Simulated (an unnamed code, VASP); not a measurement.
## Ni: VASP beside the unnamed code

Wanted: the spread between two codes on one cell, functional and k mesh.

Calculated with the unnamed code; plane waves, with VASP 6.6.1 beside it; relaxation of cell and atoms at PBEsol.

### 1. The structure

Symmetry: Fm-3m, No. 225, cubic system. Conventional cell: a = 3.457 Å, b = 3.457 Å, c = 3.457 Å, α = 90.00°, β = 90.00°, γ = 90.00°. Nearest to Ni lie 12 Ni at 2.44 Å.

Coordinates:

```cif
data_structure
_symmetry_space_group_name_H-M 'Fm-3m'
_symmetry_Int_Tables_number 225
_cell_length_a 3.4571
_cell_length_b 3.4571
_cell_length_c 3.4571
_cell_angle_alpha 90.000
_cell_angle_beta 90.000
_cell_angle_gamma 90.000
_cell_volume 41.32
loop_
_atom_site_label
_atom_site_type_symbol
_atom_site_symmetry_multiplicity
_atom_site_Wyckoff_symbol
_atom_site_fract_x
_atom_site_fract_y
_atom_site_fract_z
_atom_site_occupancy
Ni1 Ni 4 a 0.00000 0.00000 0.00000 1
```

### 2. VASP: relaxation of cell and atoms, PBEsol

The relaxed volume is the usual yardstick between codes: its relative difference is about their pressure difference at one cell divided by the bulk modulus.

Lines of VASP's logs that name or quote its potential files are left out.

Input file INCAR:

```
SYSTEM = Ni
PREC = Accurate
ENCUT = 360
EDIFF = 1E-06
NELM = 120
ISMEAR = 1
SIGMA = 0.15
LREAL = .FALSE.
ALGO = Normal
GGA = PS
NBANDS = 12
ISPIN = 2
MAGMOM = 1
LMAXMIX = 4
LORBIT = 11
LWAVE = .FALSE.
LCHARG = .FALSE.
KPAR = 8
IBRION = 2
NSW = 30
ISIF = 3
EDIFFG = -0.02
POTIM = 0.4
```

Input file POSCAR:

```
Ni
1.0
    0.0000000000      1.7285596415      1.7285596415
    1.7285596415      0.0000000000      1.7285596415
    1.7285596415      1.7285596415      0.0000000000
Ni
1
Direct
    0.0000000000      0.0000000000      0.0000000000
```

Input file KPOINTS:

```
Automatic mesh
0
Gamma
16 16 16
0 0 0
```

The projector-augmented-wave data sets are Ni (PBE family, release 64).

Launch:

```
mpirun -np 8 vasp_std
```

Numbers of over 12 decimals in the logs are rounded to 6 here.

Output:

```text
[banner, memory and clock lines left out]
running    8 mpi-ranks, on    1 nodes
 distrk:  each k-point on    1 cores,    8 groups
 distr:  one band on    1 cores,    1 groups

 POSCAR found type information on POSCAR Ni
 POSCAR found :  1 types and       1 ions
|                                                                             |
|           W    W    AA    RRRRR   N    N  II  N    N   GGGG   !!!           |
|           W    W   A  A   R    R  NN   N  II  NN   N  G    G  !!!           |
|           W    W  A    A  R    R  N N  N  II  N N  N  G       !!!           |
|           W WW W  AAAAAA  RRRRR   N  N N  II  N  N N  G  GGG   !            |
|           WW  WW  A    A  R   R   N   NN  II  N   NN  G    G                |
|           W    W  A    A  R    R  N    N  II  N    N   GGGG   !!!           |
|                                                                             |
|     For optimal performance we recommend to set                             |
|       NCORE = 2 up to number-of-cores-per-socket                            |
|     NCORE specifies how many cores store one orbital (NPAR=cpu/NCORE).      |
|     This setting can greatly improve the performance of VASP for DFT.       |
|     The default, NCORE=1 might be grossly inefficient on modern             |
|     multi-core architectures or massively parallel machines. Do your        |
|     Unfortunately you need to use the default for GW and RPA                |
|     calculations (for HF NCORE is supported but not extensively tested      |
|     yet).                                                                   |
|                                                                             |

|                                                                             |
|               ----> ADVICE to this user running VASP <----                  |
|                                                                             |
|     You enforced a specific xc type in the INCAR file but a different       |
|     [... a line on the potential file left out ...]
|     I HOPE YOU KNOW WHAT YOU ARE DOING!                                     |
|                                                                             |

 LDA part: xc-table for (Slater+PW92), standard interpolation
 POSCAR, INCAR and KPOINTS ok, starting setup
 FFT: planning ... GRIDC
 FFT: planning ... GRID_SOFT
 FFT: planning ... GRID
 WAVECAR not read
 entering main loop
       N       E                     dE             d eps       ncg     rms          rms(c)
DAV:   1     0.226231609098E+02    0.22623E+02   -0.35185E+03  7460   0.817E+02
DAV:   2    -0.662415406678E+01   -0.29247E+02   -0.27453E+02  7448   0.145E+02
DAV:   3    -0.733320304821E+01   -0.70905E+00   -0.70650E+00  7912   0.254E+01
DAV:   4    -0.733842114466E+01   -0.52181E-02   -0.52172E-02  8068   0.187E+00
DAV:   5    -0.733851389338E+01   -0.92749E-04   -0.92750E-04  8124   0.242E-01    0.111E+01
DAV:   6    -0.648344842764E+01    0.85507E+00   -0.15449E+01  8796   0.527E+01    0.596E+00
DAV:   7    -0.616143177582E+01    0.32202E+00   -0.24644E+00  8752   0.194E+01    0.199E+00
DAV:   8    -0.614345780951E+01    0.17974E-01   -0.20544E-02  9568   0.118E+00    0.999E-01
DAV:   9    -0.614071875947E+01    0.27391E-02   -0.13882E-03 10444   0.260E-01    0.295E-01
DAV:  10    -0.613991204770E+01    0.80671E-03   -0.89205E-04 10176   0.189E-01    0.395E-02
DAV:  11    -0.613991443334E+01   -0.23856E-05   -0.90502E-06  8432   0.263E-02    0.233E-02
DAV:  12    -0.613991524236E+01   -0.80902E-06   -0.21108E-06  5664   0.110E-02
   1 F= -.61399152E+01 E0= -.61400560E+01  d E =-.613992E+01  mag=     0.5820
 curvature:   0.00 expect dE= 0.000E+00 dE for cont linesearch  0.000E+00
 trial: gam= 0.00000 g(F)=  0.113E-62 g(S)=  0.232E-04 ort = 0.000E+00 (trialstep = 0.100E+01)
 search vector abs. value=  0.232E-04
 reached required accuracy - stopping structural energy minimisation
```

From OUTCAR (step 2):

```text
ion  position               nearest neighbor table
   1  0.000  0.000  0.000-

  LATTYP: Found a face centered cubic cell.
 ALAT       =     3.4571192830

 Subroutine GETGRP returns: Found 48 space group operations
 (whereof 48 operations were pure point group operations)

The static configuration has the point symmetry O_h .

 Found    145 irreducible k-points:

   k-points           NKPTS =    145   k-points in BZ     NKDIM =    145   number of bands    NBANDS=     12

   dimension x,y,z NGX =    16 NGY =   16 NGZ =   16
   dimension x,y,z NGXF=    32 NGYF=   32 NGZF=   32

   ENCUT  =  360.0 eV  26.46 Ry    5.14 a.u.   3.78  3.78  3.78*2*pi/ulx,y,z

   NELECT =      10.0000    total number of electrons

 k-points in reciprocal lattice and weights: Automatic mesh
   0.00000000  0.00000000  0.00000000       0.000
   0.06250000  0.00000000  0.00000000       0.002
   0.12500000  0.00000000  0.00000000       0.002
   0.18750000  0.00000000  0.00000000       0.002
   0.25000000  0.00000000  0.00000000       0.002
   0.31250000  0.00000000  0.00000000       0.002
   0.37500000  0.00000000  0.00000000       0.002
   0.43750000  0.00000000  0.00000000       0.002
   0.50000000  0.00000000  0.00000000       0.001
[...]
-0.31250000  0.50000000  0.18750000       0.003
  -0.25000000  0.50000000  0.25000000       0.001

 average (electrostatic) potential at core
       1 -81.2127

 E-fermi :   9.9521

 spin component 1
 k-point     1 :       0.0000    0.0000    0.0000
  band No.  band energies     occupation
    ...
      2       7.4149      1.00000
      3       7.4149      1.00000
      4       7.4150      1.00000
      5       8.6660      1.00000
      6       8.6660      1.00000
      7      34.0775      0.00000
      8      38.3282      0.00000
      9      38.3283      0.00000
     10      38.3283      0.00000
     11      41.4395      0.00000
    ...

 k-point     2 :       0.0625    0.0000    0.0000
  band No.  band energies     occupation
    ...
      2       7.3714      1.00000
      3       7.4519      1.00000
      4       7.4519      1.00000
      5       8.6500      1.00000
      6       8.6500      1.00000
      7      33.6163      0.00000
      8      36.4703      0.00000
      9      37.9828      0.00000
     10      37.9828      0.00000
     11      41.9548      0.00000
    ...

 k-point     3 :       0.1250    0.0000    0.0000
  band No.  band energies     occupation
    ...
      2       7.2571      1.00000
      3       7.5448      1.00000
      4       7.5448      1.00000
      5       8.6197      1.00000
      6       8.6197      1.00000
      7      31.3351      0.00000
      8      35.2450      0.00000
      9      37.3322      0.00000
     10      37.3322      0.00000
     11      42.4979      0.00000
    ...

 k-point     4 :       0.1875    0.0000    0.0000
  band No.  band energies     occupation
    ...
      2       7.1205      1.00000
      3       7.6364      1.00000
      4       7.6364      1.00000
      5       8.6299      1.00000
      6       8.6299      1.00000
      7      28.1096      0.00000
      8      34.7800      0.00000
      9      36.7185      0.00000
     10      36.7185      0.00000
     11      42.5269      0.00000
    ...

 k-point     5 :       0.2500    0.0000    0.0000
  band No.  band energies     occupation
    ...
      2       7.0538      1.00000
      3       7.6542      1.00000
      4       7.6542      1.00000
      5       8.7444      1.00000
      6       8.7444      1.00000
      7      24.8753      0.00000
      8      34.2378      0.00000
      9      36.2263      0.00000
     10      36.2263      0.00000
     11      41.8978      0.00000
    ...

 k-point     6 :       0.3125    0.0000    0.0000
  band No.  band energies     occupation
    ...
      2       7.2301      1.00000
      3       7.5934      1.00000
      4       7.5934      1.00000
      5       8.9519      1.00000
      6       8.9519      1.00000
      7      21.8275      0.00000
      8      33.6144      0.00000
      9      35.8672      0.00000
     10      35.8672      0.00000
     11      40.4908      0.00000
    ...

  Total        0.0141572      0.0141572      0.0141572     -0.0000000     -0.0000000      0.0000000
  in kB        2.1958616      2.1958616      2.1958616     -0.0000000     -0.0000000      0.0000000
  external PRESSURE =       2.1958616 kB  Pullay stress =       0.0000000 kB

  energy-cutoff  :      360.00
  volume of cell :       10.33
      direct lattice vectors                 reciprocal lattice vectors
     0.000000000  1.728559641  1.728559641    -0.289258171  0.289258171  0.289258171
     1.728559641  0.000000000  1.728559641     0.289258171 -0.289258171  0.289258171
     1.728559641  1.728559641  0.000000000     0.289258171  0.289258171 -0.289258171

 POSITION                                       TOTAL-FORCE (eV/Angst)
 -----------------------------------------------------------------------------------
      0.00000      0.00000      0.00000         0.000000     -0.000000     -0.000000
 -----------------------------------------------------------------------------------
    total drift:                                0.000000      0.000000      0.000000

  FREE ENERGIE OF THE ION-ELECTRON SYSTEM (eV)
  ---------------------------------------------------
  free  energy   TOTEN  =        -6.1399152424 eV

  energy  without entropy=       -6.1403374664  energy(sigma->0) =       -6.14005598

 reached required accuracy - stopping structural energy minimisation

 total charge
# of ion       s       p       d       tot
------------------------------------------
    1        0.523   0.551   8.331   9.404

 magnetization (x)
# of ion       s       p       d       tot
------------------------------------------
    1       -0.007  -0.024   0.618   0.588

[... 6 further parts left out ...]
```

CONTCAR:

```
Ni
   1.00000000000000
     0.0000000000000000    1.7285596415000000    1.7285596415000000
     1.7285596415000000    0.0000000000000000    1.7285596415000000
     1.7285596415000000    1.7285596415000000    0.0000000000000000
  Ni
     1
Direct
     0.0000000000000000    0.0000000000000000    0.0000000000000000
```

(Continued in part 2 of 2.)

[Lines on the potential files, build, host, timing and source positions are cut from VASP's logs without a mark.]

[Logs are printed without paths, hosts, clocks, repeated set-up lines and the standing remarks that a program may print on its own settings, such as how far it seeks lower states.]

[Hosts, paths, dates, database ids (printed as entryN), source tags and the programs' standing remarks are cut or masked in the printed files.]
